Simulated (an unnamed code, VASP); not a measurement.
## GaN in two plane-wave programs

Wanted: the spread between two codes on one cell, functional and k mesh. The structure shown is the end of the unnamed-code relaxation below.

Main program and level: unnamed code; plane waves, with VASP 6.6.1 beside it; PBEsol.

## 1. The starting structure

It takes space group I4/mmm (No. 139, tetragonal). Conventional cell: a = 3.074 Å, b = 3.074 Å, c = 4.110 Å, α = 90.00°, β = 90.00°, γ = 90.00°. Nearest to Ga lie 6 N at 2.06 to 2.17 Å. Nearest to N lie 6 Ga at 2.06 to 2.17 Å. Farther neighbours and most contacts between anions are not listed.

## 2. The unnamed code: relaxation, PBEsol

The unnamed code runs on its PAW soft_1 files.

This run makes the geometry at which the two programs are then compared.

Contents of input.yaml:

```yaml
crystal:
  lattice:
    - [3.07359313, 0.0, 0.0]
    - [0.0, 3.07359313, 0.0]
    - [0.0, 0.0, 4.144151948]
  atoms:
    - { symbol: Ga, position: [0.0, 0.0, 0.0] }
    - { symbol: Ga, position: [0.5, 0.5, 0.5] }
    - { symbol: "N", position: [0.0, 0.0, 0.5] }
    - { symbol: "N", position: [0.5, 0.5, 0.0] }
kpoints:
  mp_grid: { grid: [9, 9, 7] }
scf:
  occupations: { method: fermi_dirac, width: 0.02 }
hamiltonian:
  xc: pbesol
  pseudopotentials: { kind: paw, paw: { folder: soft_1 }, xc_functional: pbe }
basis:
  ecutwfc: 600
output:
  forces: true
  stress: true
  write_density: true
  write_potential: true
  elf: true
  volumetric_format: npy
relax:
  f_tol: 0.005
  max_steps: 70
  cell: { stress_tol: 0.02, p_target: 0, fix: [a, b, alpha, beta, gamma] }
```

Command:

```console
$ dft run input.yaml --threads 8 --pin off --max-ram 18432MiB --backend cpu --events-out ev --progress --plain --runs-dir out
```

Numbers of over 12 decimals in the logs are rounded to 6 here.

Log:

```text
Engine: dft, aarch64-unknown-linux-gnu
Pseudopotentials: kind: paw
Pseudopotential: Ga, paw, valence charge 13, recommended cutoff 420 eV (normal), soft_1/Ga.paw
Pseudopotential: N, paw, valence charge 5, recommended cutoff 420 eV (normal), soft_1/N.paw
Functional definition: PBEsol
  exchange = pbesol_x
  correlation = pbesol_c
Crystal: 4 atoms, lattice volume = 39.150 Å³
Basis set: ecut = 600 eV, 1305 PW (Γ), exchange–correlation on 50×50×72 points (8 copies of the dense FFT grid, shifted against one another)
Bands: 22, of which v1, the nominal top of the filled ones, is band 18 counted from 1 (17 counted from 0)
Symmetry: 32 space group operations
Space group: I4/mmm (ITA 139), of the structure as read, at distance tolerance 3.4e-5 Å
k-points: 60 of 567
Non-local potential: Ga, projectors of the file, l = 0: 2, l = 1: 2, l = 2: 3, l = 3: 1
Non-local potential: N, projectors of the file, l = 0: 2, l = 1: 2, l = 2: 1
PAW form: soft (Blöchl's): semilocal exchange-correlation on the pseudo side does not see the compensation charge
PAW frozen core: Ga, regenerated for the run's functional, and the local potential with it (the file was generated under x = pbe(κ = 0.804, μ = 0.219515), c = pbe(β = 0.066725))
PAW frozen core: N, regenerated for the run's functional, and the local potential with it (the file was generated under x = pbe(κ = 0.804, μ = 0.219515), c = pbe(β = 0.066725))
PAW one-centre angular grid: Ga, 590 points (default); XC on 64 Gauss nodes
PAW one-centre angular grid: N, 110 points (default); XC on 64 Gauss nodes
Initial density: superposition of atomic densities (chi_scale 0.1, normalization cell, long waves kept (reshape's long-wave potential 0.00 eV rms))
Initial wavefunctions: pseudopotential atomic-orbital guess
Functional: x = pbesol(κ = 0.804, μ = 0.123457), c = pbesol(β = 0.046)
SCF iter   1: F=—  HF=-8244.742260 eV  |F-HF|=—  |Δ(HF+E_count)|=         —  Δρ=1.07e-1  dr2=2.99e0  ethr=3.10e-3  ⟨swp⟩=4.2  Hψ=5116  notcnv=0
preconditioner: auto → none  [insulator: Δε(μ)=1.260 eV  Ē_g=16.795 eV  σ=0.020 eV  W_gap=1.00  n_scr=14 (ndim 8)  ℏωp=35.6 eV  f_vac=0.000  D(μ)=0.00/eV (n_scr^D=0)  ε∞_Penn≈5.5]
SCF iter   2: F=—  HF=-8244.004362 eV  |F-HF|=—  |Δ(HF+E_count)|=   7.38e-1  Δρ=4.48e-2  dr2=3.51e-1  ethr=3.10e-3  ⟨swp⟩=2.1  Hψ=2380  notcnv=0
SCF iter   3: F=—  HF=-8243.929015 eV  |F-HF|=—  |Δ(HF+E_count)|=   7.53e-2  Δρ=9.94e-3  dr2=1.34e-2  ethr=9.75e-4  ⟨swp⟩=2.0  Hψ=1869  notcnv=0
SCF iter   4: F=—  HF=-8243.927005 eV  |F-HF|=—  |Δ(HF+E_count)|=   2.01e-3  Δρ=2.18e-3  dr2=1.15e-3  ethr=3.73e-5  ⟨swp⟩=2.0  Hψ=2623  notcnv=0
SCF iter   5: F=—  HF=-8243.925154 eV  |F-HF|=—  |Δ(HF+E_count)|=   1.85e-3  Δρ=2.28e-4  dr2=1.04e-5  ethr=3.21e-6  ⟨swp⟩=2.0  Hψ=2625  notcnv=0
SCF iter   6: F=—  HF=-8243.925148 eV  |F-HF|=—  |Δ(HF+E_count)|=   5.92e-6  Δρ=4.18e-5  dr2=6.68e-7  ethr=2.88e-8  ⟨swp⟩=2.0  Hψ=2327  notcnv=0
SCF iter   7: F=-8243.925147 eV  HF=-8243.925147 eV  |F-HF|=6.40e-8  |Δ(HF+E_count)|=   7.22e-7  Δρ=7.14e-6  dr2=1.56e-8  ethr=2.78e-10  ⟨swp⟩=7.1  Hψ=9324  notcnv=0
SCF 1 converged in 7 iterations: F = -8243.925147 eV  dr2 = 1.56e-8
  greatest PAW one-centre occupation: 0.997 electrons in one spin orbital (limit 2), on the Ga atom at site 1 (counted from 0), in its partial waves of l = 2
relax step   1: F+E_penalty+E_count = -8243.92514683 eV  Δ(F+E_penalty+E_count) = +0.000e0 eV  max|allowed force component| = 5.553e-30 eV/Å  Δτ_max = 0.0000 Å  P = -7.872 GPa  Ω = 39.150 Å³  fix = [a, b, alpha, beta, gamma]  reactions: a -10.222, b -10.222 GPa  (7 SCF iters, dr2 threshold 1.00e-7 eV, accepted)
[...]
relax step   3: F+E_penalty+E_count = -8243.92839052 eV  Δ(F+E_penalty+E_count) = -1.443e-3 eV  max|allowed force component| = 5.128e-30 eV/Å  Δτ_max = 0.0000 Å  P = -5.891 GPa  Ω = 38.819 Å³  energy of the carried Pulay correction = +2.371e-5 eV  fix = [a, b, alpha, beta, gamma]  reactions: a -8.888, b -8.888 GPa  (6 SCF iters, dr2 threshold 4.00e-7 eV, accepted)
[...]
relax step   4: F+E_penalty+E_count = -8243.92839306 eV  Δ(F+E_penalty+E_count) = -2.544e-6 eV  max|allowed force component| = 2.860e-30 eV/Å  Δτ_max = 0.0000 Å  P = -5.955 GPa  Ω = 38.829 Å³  energy of the carried Pulay correction = +2.296e-5 eV  fix = [a, b, alpha, beta, gamma]  reactions: a -8.931, b -8.931 GPa  (6 SCF iters, accepted)
[...]
relax step   5: F+E_penalty+E_count = -8243.92836987 eV  Δ(F+E_penalty+E_count) = +2.320e-5 eV  max|allowed force component| = 8.875e-31 eV/Å  Δτ_max = 0.0000 Å  P = -5.956 GPa  Ω = 38.829 Å³  fix = [a, b, alpha, beta, gamma]  reactions: a -8.932, b -8.932 GPa  stress off target by 3.90e-3 GPa on what of the cell is left free  SCF on the basis re-selected at this cell (its energy is not comparable with the rows above)  (8 SCF iters)
basis re-selected at this cell: Δ(F+E_penalty+E_count) = +2.320e-5 eV, ΔP = -0.000 GPa vs the last step (what re-selecting the basis moved, of the pressure what is left beyond the Pulay correction that the steps carried, after the strain that the cell walked since its last selection, with what the two solves' SCF thresholds leave and, on support functions, any second-order correction that the steps lacked; it is no m [...]
SCF converged after 8 iterations
Free energy (F): -8243.928370 eV
Harris-Foulkes:  -8243.928370 eV  (|F-HF|=1.82e-12)
Internal energy: -8243.928223 eV  (E = F + TS)
E sigma→0 (E₀):  -8243.928296 eV
Entropy (-TS):   -0.000147 eV (-0.037 meV/atom)
Fermi energy:    12.576401 eV
--- Per-component energies (eV) ---
  E_band       = 73.662985
  E_kinetic    = 480.088260
  E_local      = -2313.189174  (includes V_loc(G=0)·N_el)
  E_nonlocal   = -103.946327
  E_hartree    = 1576.409948
  E_xc         = -241.883688
  E_vxc        = -260.663255  (∫ρ·V_xc dr)
  E_paw        = -4165.672421  (= ΣΔE_a)
  E_vpaw       = -881.446411  (= ΣTr[D̂ρ^β])
  E_aug_tail   = -0.000004  (compensation charges beyond the density's cutoff)
  E_ewald      = -3477.516973
  E_core_change = 1.782156  (= ΣΔE_core)
  E_smearing   = -0.000147  (= −TS)
  E_closure    = 0.000000  (closes the sum)
  Σ components = -8243.928370   (vs F -8243.928370, Δ=0.00e0)
--- Forces (eV/Å), atoms counted from 1 ---
  atom   1  Ga     0.00000000     0.00000000    -0.00000000
  atom   2  Ga     0.00000000     0.00000000     0.00000000
  atom   3  N      0.00000000     0.00000000     0.00000000
  atom   4  N      0.00000000     0.00000000     0.00000000
  max |Σ_I F_I| component: 1.97e-30 eV/Å
--- Stress (GPa, compression-positive) ---
       -8.931522       0.000000       0.000000
        0.000000      -8.931522       0.000000
        0.000000       0.000000      -0.003904
  P = ⅓ Tr σ = -5.9556 GPa (-59.556 kbar)
--- Band table (eV; the first three rows and the last of 60) ---
  k-point 0: bands = [... 14 lower, 9.3489, 11.6766, 12.2221, 12.2221, 12.5989, 14.4789, 19.7588, 24.5783]
  k-point 1: bands = [... 14 lower, 9.4861, 11.0152, 12.0778, 12.0778, 13.0837, 15.3129, 19.9148, 24.2400]
  k-point 2: bands = [... 14 lower, 9.8738, 9.9328, 11.6715, 11.6715, 14.4910, 16.7874, 20.3849, 23.3307]
  k-point 59: bands = [... 14 lower, 7.0991, 8.0557, 8.3860, 8.9281, 17.6187, 17.7315, 21.7881, 22.0989]
--- Relaxed structure (4 steps of the walk, 4 accepted, 1 SCFs on fresh bases) ---
  F+E_penalty+E_count = -8243.92836987 eV   max|allowed force component| = 8.875e-31 eV/Å   (the final SCF, on the basis selected at the relaxed cell)
  cell:  # Å, volume = 38.8292 Å³
    - [3.07359313, 0, 0.0]
    - [0, 3.07359313, 0.0]
    - [0.0, 0.0, 4.110229]
  atoms:
    - { symbol: Ga, position: [0, 0, 0.0] }
    - { symbol: Ga, position: [0.500000, 0.500000, 0.500000] }
    - { symbol: N, position: [0, 0, 0.500000] }
    - { symbol: N, position: [0.500000, 0.500000, 0.0] }
```

Together with a second run for the bands (not shown), it took 5.4 s on 8 threads of Arm Neoverse V1, shared host.

The column dr2 measures how far the density is from self-consistency, as an energy; F and HF (Harris–Foulkes) agree once it is small.

## 3. VASP: single point, PBEsol

The same cell, functional, mesh and smearing now go to VASP, with its own data sets.

Lines of VASP's logs that name or quote its potential files are left out.

Contents of INCAR:

```
SYSTEM = GaN
PREC = Accurate
ENCUT = 600
EDIFF = 1E-06
NELM = 120
ISMEAR = -1
SIGMA = 0.02
LREAL = .FALSE.
ALGO = Normal
GGA = PS
NBANDS = 24
LORBIT = 11
LWAVE = .FALSE.
LCHARG = .FALSE.
ISIF = 2
LASPH = .TRUE.
GGA_COMPAT = .FALSE.
KPAR = 2
```

Contents of POSCAR:

```
GaN
1.0
    3.0735931300      0.0000000000      0.0000000000
    0.0000000000      3.0735931300      0.0000000000
    0.0000000000      0.0000000000      4.1102289793
Ga N
2 2
Direct
    0.0000000000      0.0000000000      0.0000000000
    0.5000000000      0.5000000000      0.5000000000
    0.0000000000      0.0000000000      0.5000000000
    0.5000000000      0.5000000000      0.0000000000
```

Contents of KPOINTS:

```
Automatic mesh
0
Gamma
9 9 7
0 0 0
```

The projector-augmented-wave data sets are Ga_d and N (PBE family, release 64).

Command:

```console
$ mpirun -np 2 vasp_std
```

Log:

```text
[banner, memory and clock lines left out]
running    2 mpi-ranks, on    1 nodes
 distrk:  each k-point on    1 cores,    2 groups
 distr:  one band on    1 cores,    1 groups

 POSCAR found type information on POSCAR GaN
 POSCAR found :  2 types and       4 ions
|                                                                             |
|               ----> ADVICE to this user running VASP <----                  |
|                                                                             |
|     You enforced a specific xc type in the INCAR file but a different       |
|     [... a line on the potential file left out ...]
|     I HOPE YOU KNOW WHAT YOU ARE DOING!                                     |
|                                                                             |

 LDA part: xc-table for (Slater+PW92), standard interpolation
 POSCAR, INCAR and KPOINTS ok, starting setup
 FFT: planning ... GRIDC
 FFT: planning ... GRID_SOFT
 FFT: planning ... GRID
 WAVECAR not read
 entering main loop
       N       E                     dE             d eps       ncg     rms          rms(c)
DAV:   1     0.252908342947E+03    0.25291E+03   -0.20042E+04  3376   0.314E+03
DAV:   2     0.199869672918E+01   -0.25091E+03   -0.24121E+03  3112   0.519E+02
DAV:   3    -0.267717493177E+02   -0.28770E+02   -0.28501E+02  3328   0.141E+02
DAV:   4    -0.276618270245E+02   -0.89008E+00   -0.88752E+00  3624   0.273E+01
DAV:   5    -0.276787329458E+02   -0.16906E-01   -0.16894E-01  3416   0.346E+00    0.956E+00
DAV:   6    -0.244605551303E+02    0.32182E+01   -0.94883E+00  5072   0.524E+01    0.282E+00
DAV:   7    -0.245058613135E+02   -0.45306E-01   -0.12635E+00  2984   0.826E+00    0.229E+00
DAV:   8    -0.244814889352E+02    0.24372E-01   -0.22195E-01  4720   0.620E+00    0.951E-01
DAV:   9    -0.244600545604E+02    0.21434E-01   -0.78030E-02  4800   0.482E+00    0.208E-01
DAV:  10    -0.244605762743E+02   -0.52171E-03   -0.43960E-03  3312   0.563E-01    0.425E-02
DAV:  11    -0.244605630813E+02    0.13193E-04   -0.23753E-04  4720   0.331E-01    0.790E-03
DAV:  12    -0.244605652738E+02   -0.21925E-05   -0.24314E-05  3240   0.439E-02    0.767E-03
DAV:  13    -0.244605649546E+02    0.31922E-06   -0.33273E-06  3248   0.313E-02
   1 F= -.24460565E+02 E0= -.24460476E+02  d E =-.177483E-03
```

Parts of OUTCAR (step 3):

```text
ion  position               nearest neighbor table
   1  0.000  0.000  0.000-   3 2.06   3 2.06   4 2.17   4 2.17   4 2.17   4 2.17
   2  0.500  0.500  0.500-   4 2.06   4 2.06   3 2.17   3 2.17   3 2.17   3 2.17
   3  0.000  0.000  0.500-   1 2.06   1 2.06   2 2.17   2 2.17   2 2.17   2 2.17
   4  0.500  0.500  0.000-   2 2.06   2 2.06   1 2.17   1 2.17   1 2.17   1 2.17

  LATTYP: Found a simple tetragonal cell.
 ALAT       =     3.0735931300
 C/A-ratio  =     1.3372716575

 Subroutine GETGRP returns: Found 16 space group operations
 (whereof 16 operations were pure point group operations)

The static configuration has the point symmetry D_4h.

 Found     60 irreducible k-points:

   k-points           NKPTS =     60   k-points in BZ     NKDIM =     60   number of bands    NBANDS=     24

   dimension x,y,z NGX =    28 NGY =   28 NGZ =   36
   dimension x,y,z NGXF=    56 NGYF=   56 NGZF=   72

   ENCUT  =  600.0 eV  44.10 Ry    6.64 a.u.   6.14  6.14  8.21*2*pi/ulx,y,z

   NELECT =      36.0000    total number of electrons

 k-points in reciprocal lattice and weights: Automatic mesh
   0.00000000  0.00000000  0.00000000       0.002
   0.11111111  0.00000000  0.00000000       0.007
   0.22222222  0.00000000  0.00000000       0.007
   0.33333333  0.00000000  0.00000000       0.007
   0.44444444  0.00000000  0.00000000       0.007
   0.11111111  0.11111111  0.00000000       0.007
   0.22222222  0.11111111  0.00000000       0.014
   0.33333333  0.11111111  0.00000000       0.014
   0.44444444  0.11111111  0.00000000       0.014
[...]
0.44444444  0.33333333  0.42857143       0.028
   0.44444444  0.44444444  0.42857143       0.014

 average (electrostatic) potential at core
       1 -61.8623       2 -61.8623       3 -60.0812       4 -60.0812

 E-fermi :   7.4501

 k-point     1 :       0.0000    0.0000    0.0000
  band No.  band energies     occupation
    ...
     15       4.2242      2.00000
     16       6.5520      2.00000
     17       7.1003      2.00000
     18       7.1003      2.00000
     19       7.4654      0.63568
     20       9.3651      0.00000
     21      14.6574      0.00000
     22      19.4561      0.00000
     23      21.1199      0.00000
     24      21.1199      0.00000

 k-point     2 :       0.1111    0.0000    0.0000
  band No.  band energies     occupation
    ...
     14       3.3785      2.00000
     15       4.4072      2.00000
     16       6.1735      2.00000
     17       6.3914      2.00000
     18       7.1728      2.00000
     19       8.2819      0.00000
     20      10.2374      0.00000
     21      15.0403      0.00000
     22      19.3023      0.00000
     23      20.1382      0.00000
    ...

 k-point     3 :       0.2222    0.0000    0.0000
  band No.  band energies     occupation
    ...
     14       2.1305      2.00000
     15       4.6858      2.00000
     16       4.9228      2.00000
     17       5.9021      2.00000
     18       7.3269      1.99578
     19       9.6061      0.00000
     20      11.5957      0.00000
     21      15.7653      0.00000
     22      17.9816      0.00000
     23      18.5953      0.00000
    ...

  Total       -2.1038246     -2.1038246      0.0116336      0.0000000      0.0000000     -0.0000000
  in kB      -86.8083180    -86.8083180      0.4800257      0.0000000      0.0000000     -0.0000000
  external PRESSURE =     -57.7122034 kB  Pullay stress =       0.0000000 kB

  energy-cutoff  :      600.00
  volume of cell :       38.83
      direct lattice vectors                 reciprocal lattice vectors
     3.073593130  0.000000000  0.000000000     0.325352107  0.000000000  0.000000000
     0.000000000  3.073593130  0.000000000     0.000000000  0.325352107  0.000000000
     0.000000000  0.000000000  4.110228979     0.000000000  0.000000000  0.243295448

 POSITION                                       TOTAL-FORCE (eV/Angst)
 -----------------------------------------------------------------------------------
      0.00000      0.00000      0.00000         0.000000      0.000000      0.000000
      1.53680      1.53680      2.05511        -0.000000      0.000000     -0.000000
      0.00000      0.00000      2.05511         0.000000      0.000000      0.000000
      1.53680      1.53680      0.00000        -0.000000     -0.000000      0.000000
 -----------------------------------------------------------------------------------
    total drift:                                0.000000      0.000000      0.000000

  FREE ENERGIE OF THE ION-ELECTRON SYSTEM (eV)
  ---------------------------------------------------
  free  energy   TOTEN  =       -24.4605649546 eV

  energy  without entropy=      -24.4603874714  energy(sigma->0) =      -24.46047621

 total charge
# of ion       s       p       d       tot
------------------------------------------
    1        0.720   0.724  10.181  11.625
    2        0.720   0.724  10.181  11.625
    3        1.234   2.448   0.000   3.681
    4        1.234   2.448   0.000   3.681
--------------------------------------------------
tot          3.907   6.344  20.363  30.613

[... 3 further parts left out ...]
```

The PAW data sets were made with PBE, which is usual practice but a small mismatch for other functionals.

## 4. Side by side

Known differences besides the potentials themselves: the unnamed code makes its cores anew for this functional, VASP keeps those of its PBE data sets; the unnamed code's pressure holds a Pulay correction, VASP's none. Total energies have different zeros and are not compared.

Compared:

```csv
quantity,unnamed code,VASP,difference
pressure (GPa),-5.96,-5.77,-0.18
gap on the k mesh (eV),0.098,0.085,+0.013
```

A gap on the mesh is an upper bound, since the band edges may lie between its points.

## 5. What came out

- difference in gap on the k mesh (single point, PBEsol): 0.013 eV

The difference in gap on the k mesh is 0.013 eV (single point, PBEsol), within the 0.08 eV picked in this series as the mark of a large difference. How closely two codes agree says nothing of how well the functional describes the real material.

[Lines on the potential files, build, host, timing and source positions are cut from VASP's logs without a mark.]

[Logs are printed without paths, hosts, clocks, repeated set-up lines and the standing remarks that a program may print on its own settings, such as how far it seeks lower states.]

[Hosts, paths, dates, database ids (printed as entryN), source tags and the programs' standing remarks are cut or masked in the printed files.]

[VASP runs that did not converge can be left out without a line of their own.]
